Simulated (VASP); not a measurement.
A convergence study with VASP on CsCl (CsCl type): one setting is varied, all else stays as given below, so the limit is that of these other settings.

```yaml
crystal:
  lattice:
    - [4.12000, 0.00000, 0.00000]
    - [0.00000, 4.12000, 0.00000]
    - [0.00000, 0.00000, 4.12000]
  atoms:
    - { symbol: Cs, position: [0.00000, 0.00000, 0.00000] }
    - { symbol: Cl, position: [0.50000, 0.50000, 0.50000] }
```

Computed with PBE GGA, VASP's PBE PAW potentials (set 64) (plane waves; VASP). The tightest run used: 550 eV cut-off, 15×15×15 Γ-centred mesh, Gaussian smearing of 0.050 eV, potentials Cs_sv Cl.

The reference is 15×15×15 mesh, which took about 40 core-seconds. The timings are rough (shared machines, no repeats) and scatter by more than a factor of 2, so they don't rise steadily with the mesh.

Q: Of the settings 1×1×1 mesh; 2×2×2 mesh; 3×3×3 mesh; 4×4×4 mesh; 5×5×5 mesh; 6×6×6 mesh; 7×7×7 mesh; 8×8×8 mesh; 9×9×9 mesh; 10×10×10 mesh; 11×11×11 mesh; 12×12×12 mesh; 13×13×13 mesh; 14×14×14 mesh; 15×15×15 mesh, which is the lowest that keeps the difference from the reference in the stress, largest component (GPa) within 0.2 from there on?

A: 3×3×3 mesh. That it timed below the coarser meshes is noise.
```
setting        difference in the stress, largest component (GPa)  cost over the reference
-------------  -------------------------------------------------  -----------------------
1×1×1 mesh                                                 19.99                about 1/6
2×2×2 mesh                                                  0.90                about 1/4
3×3×3 mesh                                                  0.04                about 1/9
4×4×4 mesh                                                  0.00                about 1/4
5×5×5 mesh                                                  0.00                about 1/4
6×6×6 mesh                                                  0.00                about 1/3
7×7×7 mesh                                                  0.00                about 1/4
8×8×8 mesh                                                  0.00                about 1/2
9×9×9 mesh                                                  0.00                about 1/2
10×10×10 mesh                                               0.00     within a factor of 2
11×11×11 mesh                                               0.00     within a factor of 2
12×12×12 mesh                                               0.00     within a factor of 2
13×13×13 mesh                                               0.00     within a factor of 2
14×14×14 mesh                                               0.00     within a factor of 2
15×15×15 mesh                                               0.00                reference
```

Left out are rungs that failed or repeat a setting and relaxations that didn't move; long series are thinned to 24 rows.

The compound is CsCl in the CsCl type structure. The cell was not relaxed at this level.
